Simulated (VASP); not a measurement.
Data:

```
CELL_PARAMETERS angstrom
      0.00000     2.46271     2.46271
      2.46271     0.00000     2.46271
      2.46271     2.46271     0.00000
ATOMIC_POSITIONS crystal
  Gd 0.00000 0.00000 0.00000
  N  0.50000 0.50000 0.50000
```

Method: PBEsol GGA, VASP's PBE PAW potentials (set 64) (plane waves; VASP). Settings: 650 eV cut-off, 12×12×12 Γ-centred mesh, first-order Methfessel-Paxton smearing of 0.10 eV, potentials Gd_3 N.

The 4f electrons are frozen in the core of the lanthanide potential, so 4f levels, which can set the real gap, and their magnetism are missing. Finite-difference elastic constants of metals are sensitive to mesh and smearing; shear constants can be off by tens of GPa.

Give the elastic stiffness tensor with the ions relaxed (GPa, in the frame of the cell).

```tsv
	xx	yy	zz	yz	xz	xy
xx	352	78.0	78.0	0.0	0.0	0.0
yy	78.0	352	78.0	0.0	0.0	0.0
zz	78.0	78.0	352	0.0	0.0	0.0
yz	0.0	0.0	0.0	115	0.0	0.0
xz	0.0	0.0	0.0	0.0	115	0.0
xy	0.0	0.0	0.0	0.0	0.0	115
```

Predict the Hill bulk modulus, Hill shear modulus, Young's modulus, Poisson's ratio.

```json
{
 "hill_bulk_modulus": "1690 kbar",
 "hill_shear_modulus": "123 GPa",
 "Young's modulus": "297 GPa",
 "Poisson's ratio": "0.207"
}
```

The compound is GdN in the rock salt structure. It was relaxed first, and run without spin polarisation. Its optical modes at Γ come out imaginary (48i cm⁻¹) in this run, so at these settings the structure is a saddle point held by symmetry, not a minimum.
